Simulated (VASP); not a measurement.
Given:

```
Eu
1.0
   -2.14602     2.14602     2.14602
    2.14602    -2.14602     2.14602
    2.14602     2.14602    -2.14602
Eu
1
Direct
  0.00000   0.00000   0.00000
```

Level of theory: vdW-DF-cx, VASP's PBE PAW potentials (set 64) (plane waves; VASP 6.6.1). Numerical set-up: 520 eV cut-off, 13×13×13 Γ-centred mesh, tetrahedra with Blöchl corrections, potentials Eu_2.

The 4f electrons are frozen in the core of the lanthanide potential, so the 4f levels and their magnetism are missing.

### Question
The job: Eu (bcc), 1 atom, vdW-DF-cx, static run, 520 eV, 13×13×13 Γ-centred mesh. Roughly how much core time does it take on a busy server core?

### Answer
About 30 core-seconds (one run on a shared machine, a rough figure). It had 84 irreducible k-points, 8 bands, up to 1085 plane waves and 13 electronic steps.

The crystal is elemental Eu in the bcc structure. It was relaxed first, which changed the volume by -18 %.
